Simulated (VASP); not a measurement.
These are LDA (Ceperley-Alder, Perdew-Zunger), VASP's LDA PAW potentials (set 64) (plane waves; VASP) values and carry that method's errors.

Input for VASP

### INCAR
```
SYSTEM=HgSe
PREC=Accurate; ENCUT=500; LREAL=.FALSE.
LASPH=.TRUE.
EDIFF=1E-6; NELM=100; ALGO=Normal
LMAXMIX=6
ISMEAR=1; SIGMA=0.1
IBRION=2; NSW=40; ISIF=3
EDIFFG=-0.02; PSTRESS=300
LWAVE=.FALSE.; LCHARG=.FALSE.
```

File KPOINTS:
```
Automatic mesh
0
Gamma
11 11 11
0 0 0
```

File POSCAR:
```
HgSe
1
    0.0000000000     2.7818965613     2.7818965613
    2.7818965613    -0.0000000000     2.7818965613
    2.7818965613     2.7818965613     0.0000000000
Hg Se
1 1
Direct
  1.0000000000   0.0000000000   0.0000000000
  0.2500000000   0.2500000000   0.2500000000
```

POTCAR, in this order: Hg Se (LDA.64 set). Program: vasp_std.

What VASP printed:

**OSZICAR**
```
       N       E                     dE             d eps       ncg     rms          rms(c)
DAV:   1     0.116784857750E+03    0.11678E+03   -0.90256E+03  1512   0.125E+03
DAV:   2    -0.578312535847E+00   -0.11736E+03   -0.11211E+03  1611   0.296E+02
DAV:   3    -0.491329530458E+01   -0.43350E+01   -0.43133E+01  1771   0.581E+01
DAV:   4    -0.493528905579E+01   -0.21994E-01   -0.21990E-01  1536   0.412E+00
DAV:   5    -0.493539333563E+01   -0.10428E-03   -0.10428E-03  1761   0.268E-01    0.164E+01
DAV:   6    -0.458580801435E+01    0.34959E+00   -0.63367E-01  1821   0.136E+01    0.112E+01
DAV:   7    -0.455355774839E+01    0.32250E-01   -0.24985E-01  1546   0.463E+00    0.265E+00
DAV:   8    -0.454784292393E+01    0.57148E-02   -0.42583E-02  1566   0.322E+00    0.304E-01
DAV:   9    -0.454752595330E+01    0.31697E-03   -0.34918E-03  1586   0.822E-01    0.101E-01
DAV:  10    -0.454751500931E+01    0.10944E-04   -0.98220E-05  1691   0.108E-01    0.305E-02
DAV:  11    -0.454751550246E+01   -0.49315E-06   -0.11807E-05  1541   0.435E-02    0.555E-03
DAV:  12    -0.454751507382E+01    0.42864E-06   -0.19652E-06   913   0.253E-02
   1 F= 0.35148712E+01 E0= 0.35148400E+01  d E =0.351487E+01
```

OUTCAR:
```
------------------------ aborting loop because EDIFF is reached ----------------------------------------
  FORCE on cell =-STRESS in cart. coord.  units (eV):
  Direction    XX          YY          ZZ          XY          YZ          ZX
  --------------------------------------------------------------------------------------
  Total        8.0369634      8.0369634      8.0369634      0.0000000      0.0000000      0.0000000
  in kB      299.0540190    299.0540190    299.0540190      0.0000000      0.0000000      0.0000000
  external PRESSURE =      -0.9459810 kB  Pullay stress =     300.0000000 kB
  volume of cell :       43.06
      direct lattice vectors                 reciprocal lattice vectors
     0.000000000  2.781896561  2.781896561    -0.179733498  0.179733498  0.179733498
     2.781896561  0.000000000  2.781896561     0.179733498 -0.179733498  0.179733498
     2.781896561  2.781896561  0.000000000     0.179733498  0.179733498 -0.179733498
  FREE ENERGIE OF THE ION-ELECTRON SYSTEM (eV)
  ---------------------------------------------------
  free  energy   TOTEN  =        -4.5475150738 eV

  energy  without entropy=       -4.5476087781  energy(sigma->0) =       -4.54754631
  enthalpy is  TOTEN    =         3.5148711884 eV   P V=        8.0623862622

 reached required accuracy - stopping structural energy minimisation
```
(Selected blocks of OUTCAR.)

The compound is HgSe in the zinc blende structure. It was relaxed first under an external pressure of 30 GPa.
